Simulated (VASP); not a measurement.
# LuSb (F-43m) in VASP: further runs

LuSb is run at these levels: r2SCAN, PBE; tasks: single point.

Program: VASP 6.6.1. These are calculated values, not measurements. Logs are shortened: lines on timing, memory, paths and dates and some standing lists are left out, and cuts for length are marked.

## (1) The cell of the first run

It takes space group F-43m (No. 216, cubic). Conventional cell: a = 6.804 Å, b = 6.804 Å, c = 6.804 Å, α = 90.00°, β = 90.00°, γ = 90.00°. Lu (site symmetry -43m) has 4 Sb at 2.95 Å within 3.9 Å. Within 3.9 Å of Sb (site symmetry -43m) lie 4 Lu at 2.95 Å.

## (2) Single point, r2SCAN

Input file POSCAR:

```
LuSb
1.0
    0.0000000000      3.4020389119      3.4020389119
    3.4020389119      0.0000000000      3.4020389119
    3.4020389119      3.4020389119      0.0000000000
Lu Sb
1 1
Direct
    0.0000000000      0.0000000000      0.0000000000
    0.2500000000      0.2500000000      0.2500000000
```

Input file INCAR.step1:

```
SYSTEM = LuSb
ALGO = Normal
EDIFF = 1E-5
ENCUT = 660
GGA = PE
GGA_COMPAT = .False.
ISMEAR = 0
LASPH = .True.
LCHARG = .False.
LREAL = .False.
LWAVE = .True.
NBANDS = 22
NELM = 120
PREC = Accurate
SIGMA = 0.01
```

Input file INCAR.step2:

```
SYSTEM = LuSb
ALGO = Normal
EDIFF = 1E-6
ENCUT = 660
GGA_COMPAT = .False.
ISIF = 2
ISMEAR = 0
ISTART = 1
LASPH = .True.
LCHARG = .False.
LMIXTAU = .True.
LREAL = .False.
LWAVE = .False.
METAGGA = R2SCAN
NBANDS = 22
NELM = 120
PREC = Accurate
SIGMA = 0.01
```

Input file KPOINTS:

```
k-points
0
Gamma
  4 4 4
  0 0 0
```

Potentials or basis: VASP PAW PBE potentials, release 64 (Lu, Sb).

On the command line:

```console
cat potpaw_PBE.64/Lu/POTCAR potpaw_PBE.64/Sb/POTCAR > POTCAR
cp INCAR.step1 INCAR
mpirun -np 1 vasp_std > vasp.out
cp INCAR.step2 INCAR
mpirun -np 1 vasp_std > vasp.out
```

OUTCAR:

```text
SYSTEM = LuSb
   EDIFF = 1E-6
   ENCUT = 660
   ISIF = 2
   ISMEAR = 0
   ISTART = 1
   LASPH = .True.
   LREAL = .False.
   METAGGA = R2SCAN
   NELM = 120
   PREC = Accurate

 ion  position               nearest neighbor table
   1  0.000  0.000  0.000-   2 2.95   2 2.95   2 2.95   2 2.95
   2  0.250  0.250  0.250-   1 2.95   1 2.95   1 2.95   1 2.95

  LATTYP: Found a face centered cubic cell.
 ALAT       =     6.8040778238

  Lattice vectors:

 A1 = (   0.0000000000,   3.4020389119,   3.4020389119)
 A2 = (   3.4020389119,   0.0000000000,   3.4020389119)
 A3 = (   3.4020389119,   3.4020389119,   0.0000000000)

Analysis of symmetry for initial positions (statically):
=====================================================================
 Subroutine PRICEL returns:
 Original cell was already a primitive cell.

 Routine SETGRP: Setting up the symmetry group for a
 face centered cubic supercell.

 Subroutine GETGRP returns: Found 24 space group operations
 (whereof 24 operations were pure point group operations)
 out of a pool of 48 trial point group operations.

The static configuration has the point symmetry T_d .

Analysis of symmetry for dynamics (positions and initial velocities):
=====================================================================
 Subroutine PRICEL returns:
 Original cell was already a primitive cell.

 Routine SETGRP: Setting up the symmetry group for a
 face centered cubic supercell.

 Subroutine GETGRP returns: Found 24 space group operations
 (whereof 24 operations were pure point group operations)
 out of a pool of 48 trial point group operations.

The dynamic configuration has the point symmetry T_d .

 Subroutine INISYM returns: Found 24 space group operations
 (whereof 24 operations are pure point group operations),
 and found     1 'primitive' translations

----------------------------------------------------------------------------------------

                                     Primitive cell

  volume of cell :      78.7495

  direct lattice vectors                    reciprocal lattice vectors
     0.000000000  3.402038912  3.402038912    -0.146970688  0.146970688  0.146970688
     3.402038912  0.000000000  3.402038912     0.146970688 -0.146970688  0.146970688
     3.402038912  3.402038912  0.000000000     0.146970688  0.146970688 -0.146970688

  length of vectors
     4.811209569  4.811209569  4.811209569     0.254560699  0.254560699  0.254560699

  position of ions in fractional coordinates (direct lattice)
     0.000000000  0.000000000  0.000000000
     0.250000000  0.250000000  0.250000000

  ion indices of the primitive-cell ions
   primitive index   ion index
                 1           1
                 2           2

----------------------------------------------------------------------------------------

 KPOINTS: k-points

Automatic generation of k-mesh.
 Grid dimensions read from file:
 generate k-points for:    4    4    4

 Generating k-lattice:

  Cartesian coordinates                     Fractional coordinates (reciprocal lattice)
    -0.036742672  0.036742672  0.036742672     0.250000000  0.000000000  0.000000000
     0.036742672 -0.036742672  0.036742672     0.000000000  0.250000000  0.000000000
     0.036742672  0.036742672 -0.036742672     0.000000000  0.000000000  0.250000000

  Length of vectors
     0.063640175  0.063640175  0.063640175

  Shift w.r.t. Gamma in fractional coordinates (k-lattice)
     0.000000000  0.000000000  0.000000000

 Subroutine IBZKPT returns following result:
 ===========================================

 Found      8 irreducible k-points:

 Following reciprocal coordinates:
            Coordinates               Weight
  0.000000  0.000000  0.000000      1.000000
  0.250000  0.000000  0.000000      8.000000
  0.500000  0.000000  0.000000      4.000000
  0.250000  0.250000  0.000000      6.000000
  0.500000  0.250000  0.000000     24.000000
 -0.250000  0.250000  0.000000     12.000000
  0.500000  0.500000  0.000000      3.000000
 -0.250000  0.500000  0.250000      6.000000
   k-points           NKPTS =      8   k-points in BZ     NKDIM =      8   number of bands    NBANDS=     22
   number of dos      NEDOS =    301   number of ions     NIONS =      2
   total plane-waves  NPLWV =  64000
   dimension x,y,z NGX =    40 NGY =   40 NGZ =   40
   dimension x,y,z NGXF=    80 NGYF=   80 NGZF=   80
   ions per type =               1   1
   NGX,Y,Z   is equivalent  to a cutoff of  13.82, 13.82, 13.82 a.u.
   NGXF,Y,Z  is equivalent  to a cutoff of  27.64, 27.64, 27.64 a.u.
 SYSTEM =  LuSb
   PREC   = accura    normal or accurate (medium, high low for compatibility)
   ISTART =      1    job   : 0-new  1-cont  2-samecut
   ICHARG =      0    charge: 1-file 2-atom 10-const
   ISPIN  =      1    spin polarized calculation?
   LNONCOLLINEAR =      F non collinear calculations
   LSORBIT =      F    spin-orbit coupling
   LASPH  =      T    aspherical Exc in radial PAW
   ENCUT  =  660.0 eV  48.51 Ry    6.96 a.u.  10.08 10.08 10.08*2*pi/ulx,y,z
   NELM   =    120;   NELMIN=  2; NELMDL=  0     # of ELM steps
   EDIFF  = 0.1E-05   stopping-criterion for ELM
   LREAL  =      F    real-space projection
[... 7 lines left out ...]
   TEBEG  =    0.0;   TEEND  =   0.0 temperature during run
   PSTRESS=    0.0 pullay stress
   NELECT =      30.0000    total number of electrons
   NUPDOWN=      -1.0000    fix difference up-down
   EMIN   =  10.00;   EMAX   =-10.00  energy-range for DOS
   EFERMI =   0.00;   METHOD = LEGACY
   ISMEAR =     0;   SIGMA  =   0.01  broadening in eV -4-tet -1-fermi 0-gaus
   EFERMI_NEDOS =   21; number of points for ismear=-14 and -15
   IALGO  =     38    algorithm
   IMIX   =      4    mixing-type and parameters
     AMIX     =   0.40;   BMIX     =  1.00
     AMIX_MAG =   1.60;   BMIX_MAG =  1.00
  volume/ion in A,a.u.               =      39.37       265.71
  Fermi-wavevector in a.u.,A,eV,Ry     =   1.186768  2.242667 19.162707  1.408419
  Thomas-Fermi vector in A             =   2.322934
   LORBIT       =      0    0 simple, 1 ext, 2 COOP (PROOUT), +10 PAW based schemes
   METAGGA = R2SCAN    functional components
   LHFCALC =     F    Hartree Fock is set to
   AEXX    =    0.0000 exact exchange contribution
   IVDW    =     0    specifies the selected vdW correction
   LEPSILON=     F    determine dielectric tensor
   LRPA    =     F    only Hartree local field effects (RPA)
 non-spin polarized calculation
 Gauss-broadening in eV      SIGMA  =   0.01
  energy-cutoff  :      660.00
  volume of cell :       78.75
 maximum number of plane-waves:      3071
   NGX = 21   NGY = 21   NGZ = 21

 number of electron      29.9999997 magnetization

 Free energy of the ion-electron system (eV)
  ---------------------------------------------------
  ext. energy  EPLUGINS =         0.00000000
  ---------------------------------------------------
  free energy    TOTEN  =       -65.18240191 eV

  energy without entropy =      -65.18240191  energy(sigma->0) =      -65.18240191

 E-fermi :   1.3408     XC(G=0):  -8.9870

 val. band max:        1.1901135621   @ k =   0.5000   0.5000   0.0000
 cond. band min:       3.0231441702   @ k =   0.5000   0.5000   0.0000
 fundamental gap:      1.8330306081
 Fermi energy:         1.3407834766

 k-point     1 :       0.0000    0.0000    0.0000
  band No.  band energies     occupation
      1     -56.2995      2.00000
      2     -26.2871      2.00000
      3     -26.2871      2.00000
      4     -26.2871      2.00000
      5      -7.2422      2.00000
      6      -3.4351      2.00000
      7      -3.4351      2.00000
      8      -3.4351      2.00000
      9      -3.4199      2.00000
     10      -3.4199      2.00000
     11      -3.4199      2.00000
     12      -3.4061      2.00000
     13       0.8208      2.00000
     14       0.8208      2.00000
     15       0.8208      2.00000
     16       4.6272      0.00000
     17       4.7969      0.00000
     18       4.7969      0.00000
     19       8.3431      0.00000
     20       8.3431      0.00000
     21       8.3431      0.00000
     22       9.0414      0.00000

 k-point     2 :       0.2500    0.0000    0.0000
  band No.  band energies     occupation
      1     -56.2993      2.00000
      2     -26.2972      2.00000
      3     -26.2887      2.00000
      4     -26.2887      2.00000
      5      -6.9014      2.00000
      6      -3.4347      2.00000
      7      -3.4333      2.00000
      8      -3.4333      2.00000
      9      -3.4231      2.00000
     10      -3.4231      2.00000
     11      -3.4197      2.00000
     12      -3.4062      2.00000
     13      -0.1671      2.00000
     14       0.9421      2.00000
     15       0.9421      2.00000
     16       4.6549      0.00000
     17       4.6549      0.00000
     18       5.8048      0.00000
     19       6.2809      0.00000
     20       7.6265      0.00000
     21       7.6265      0.00000
     22       8.7360      0.00000

 k-point     3 :       0.5000    0.0000    0.0000
  band No.  band energies     occupation
      1     -56.2992      2.00000
      2     -26.3073      2.00000
      3     -26.2903      2.00000
      4     -26.2903      2.00000
      5      -6.5038      2.00000
      6      -3.4338      2.00000
      7      -3.4338      2.00000
      8      -3.4312      2.00000
      9      -3.4238      2.00000
     10      -3.4238      2.00000
     11      -3.4196      2.00000
     12      -3.4151      2.00000
     13      -0.8787      2.00000
     14       1.0287      2.00000
     15       1.0287      2.00000
     16       4.4504      0.00000
     17       5.0489      0.00000
     18       5.0489      0.00000
     19       6.2921      0.00000
     20       6.2921      0.00000
     21       6.5820      0.00000
     22      10.7046      0.00000

 k-point     4 :       0.2500    0.2500    0.0000
  band No.  band energies     occupation
      1     -56.2992      2.00000
      2     -26.2974      2.00000
      3     -26.2908      2.00000
      4     -26.2908      2.00000
      5      -6.7841      2.00000
      6      -3.4362      2.00000
      7      -3.4321      2.00000
      8      -3.4321      2.00000
      9      -3.4235      2.00000
     10      -3.4230      2.00000
     11      -3.4230      2.00000
     12      -3.4055      2.00000
     13      -0.3015      2.00000
     14       0.9689      2.00000
     15       0.9689      2.00000
     16       3.7555      0.00000
     17       5.1466      0.00000
     18       6.0591      0.00000
     19       6.7538      0.00000
     20       6.7538      0.00000
     21       6.9622      0.00000
     22       8.9450      0.00000

 k-point     5 :       0.5000    0.2500    0.0000
  band No.  band energies     occupation
      1     -56.2991      2.00000
      2     -26.3052      2.00000
      3     -26.2946      2.00000
      4     -26.2924      2.00000
      5      -6.3791      2.00000
      6      -3.4420      2.00000
      7      -3.4321      2.00000
      8      -3.4281      2.00000
      9      -3.4251      2.00000
     10      -3.4248      2.00000
     11      -3.4229      2.00000
     12      -3.4110      2.00000
     13      -0.6621      2.00000
     14       0.5570      2.00000
     15       1.1049      2.00000
     16       3.6452      0.00000
     17       4.6281      0.00000
     18       5.1587      0.00000
     19       6.1575      0.00000
     20       6.5094      0.00000
     21       8.1942      0.00000
     22       9.6708      0.00000

 k-point     6 :      -0.2500    0.2500    0.0000
  band No.  band energies     occupation
      1     -56.2992      2.00000
      2     -26.3028      2.00000
      3     -26.2947      2.00000
      4     -26.2903      2.00000
      5      -6.5175      2.00000
      6      -3.4400      2.00000
      7      -3.4319      2.00000
      8      -3.4283      2.00000
      9      -3.4257      2.00000
     10      -3.4240      2.00000
     11      -3.4216      2.00000
     12      -3.4099      2.00000
     13      -0.4452      2.00000
     14       0.4044      2.00000
     15       1.0957      2.00000
     16       4.3567      0.00000
     17       4.4234      0.00000
     18       5.0973      0.00000
     19       6.4079      0.00000
     20       7.2767      0.00000
     21       7.7782      0.00000
     22       8.7116      0.00000

 k-point     7 :       0.5000    0.5000    0.0000
  band No.  band energies     occupation
      1     -56.2991      2.00000
      2     -26.3077      2.00000
      3     -26.2944      2.00000
      4     -26.2944      2.00000
      5      -6.2371      2.00000
      6      -3.4433      2.00000
      7      -3.4309      2.00000
      8      -3.4309      2.00000
      9      -3.4270      2.00000
     10      -3.4246      2.00000
     11      -3.4246      2.00000
     12      -3.4106      2.00000
     13      -1.0104      2.00000
     14       1.1901      2.00000
     15       1.1901      2.00000
     16       3.0231      0.00000
     17       4.1151      0.00000
     18       5.5728      0.00000
     19       5.6009      0.00000
     20       5.6009      0.00000
     21       9.4406      0.00000
     22       9.8016      0.00000

 k-point     8 :      -0.2500    0.5000    0.2500
  band No.  band energies     occupation
      1     -56.2991      2.00000
      2     -26.3051      2.00000
      3     -26.2970      2.00000
      4     -26.2945      2.00000
      5      -6.2372      2.00000
      6      -3.4480      2.00000
      7      -3.4317      2.00000
      8      -3.4262      2.00000
      9      -3.4258      2.00000
     10      -3.4248      2.00000
     11      -3.4247      2.00000
     12      -3.4112      2.00000
     13      -0.3810      2.00000
     14       0.0512      2.00000
     15       1.0531      2.00000
     16       3.2588      0.00000
     17       4.6764      0.00000
     18       5.1775      0.00000
     19       5.7857      0.00000
     20       6.6784      0.00000
     21       9.5866      0.00000
     22       9.9407      0.00000

------------------------ aborting loop because EDIFF is reached ----------------------------------------

  FORCE on cell =-STRESS in cart. coord.  units (eV):
  Direction    XX          YY          ZZ          XY          YZ          ZX
  --------------------------------------------------------------------------------------
  -------------------------------------------------------------------------------------
  Total        0.1300604      0.1300604      0.1300604      0.0000000      0.0000000      0.0000000
  in kB        2.6461097      2.6461097      2.6461097      0.0000000      0.0000000      0.0000000
  external PRESSURE =       2.6461097 kB  Pullay stress =       0.0000000 kB

 VOLUME and BASIS-vectors are now :
 -----------------------------------------------------------------------------
  energy-cutoff  :      660.00
  volume of cell :       78.75
      direct lattice vectors                 reciprocal lattice vectors
     0.000000000  3.402038912  3.402038912    -0.146970688  0.146970688  0.146970688
     3.402038912  0.000000000  3.402038912     0.146970688 -0.146970688  0.146970688
     3.402038912  3.402038912  0.000000000     0.146970688  0.146970688 -0.146970688

 POSITION                                       TOTAL-FORCE (eV/Angst)
 -----------------------------------------------------------------------------------
      0.00000      0.00000      0.00000        -0.000000     -0.000000     -0.000000
      1.70102      1.70102      1.70102         0.000000      0.000000      0.000000
 -----------------------------------------------------------------------------------
    total drift:                                0.000000      0.000000      0.000000

  FREE ENERGIE OF THE ION-ELECTRON SYSTEM (eV)
  ---------------------------------------------------
  free  energy   TOTEN  =       -65.1824019059 eV

  energy  without entropy=      -65.1824019059  energy(sigma->0) =      -65.18240191
```

It took 1.7 min on 1 thread of Intel Xeon 8481C, shared host; peak memory 0.28 GiB.

Results:

| Item | Value |
| --- | --- |
| Free energy | -65.1824 eV |
| Pressure | 0.3 GPa |
| Band gap on the k mesh | 1.83 eV |

Caveat: the structure was generated, so it needn't be the stable form of LuSb; the PAW data sets were made with another functional, which shifts forces and pressure a little; spin-orbit coupling is left out, which moves the levels of the heavy elements. A k mesh can miss the band edges.

## (3) Single point, PBE, non-collinear spin, zero start, spin-orbit coupling

Input file INCAR:

```
SYSTEM = LuSb
PREC     = Accurate       ! precision mode
ENCUT    = 600            ! plane-wave cutoff, eV
EDIFF    = 1E-6           ! SCF threshold, eV
ISMEAR   = 0              ! smearing method
SIGMA    = 0.01           ! smearing width, eV
LREAL    = .False.        ! projectors in reciprocal space
LASPH    = .True.         ! aspherical terms in the spheres
NELM     = 200            ! most SCF steps
ALGO     = Normal         ! electronic algorithm
ISIF     = 2              ! what is computed and relaxed
LWAVE    = .False.        ! write WAVECAR
LCHARG   = .True.         ! write CHGCAR
MAGMOM   = 0 0 0 0 0 0    ! initial moments
LORBIT   = 11             ! projections on sites
LSORBIT  = .True.         ! spin-orbit coupling
GGA_COMPAT= .False.      
LORBMOM  = .True.       
GGA      = PE             ! functional
LVHAR    = .True.       
NBANDS   = 42             ! bands
```

Input file KPOINTS:

```
regular mesh
0
Gamma
  4 4 4
  0 0 0
```

POSCAR is that of step 2.

Potentials or basis: VASP PAW PBE potentials, release 64 (Lu, Sb).

On the command line:

```console
cat potpaw_PBE.64/Lu/POTCAR potpaw_PBE.64/Sb/POTCAR > POTCAR
mpirun -np 1 vasp_ncl > vasp.out
```

Wall time 2.6 min (1 thread of Intel Xeon 8481C, shared host); peak memory 0.5 GiB.

It converged, with:

- Free energy: -10.4317 eV
- Pressure: 0.9 GPa
- Net moment: 0.00 μB per cell
- Valence electrons inside the program's atomic spheres: Lu 23.05; Sb 2.60

Moments on the atoms (μB; x, y, z):
```
Lu  0.00 0.00 0.00
Sb  0.00 0.00 0.00
```

Caveat: the k points lie up to 0.40 Å⁻¹ apart; the structure was generated, so it needn't be the stable form of LuSb.
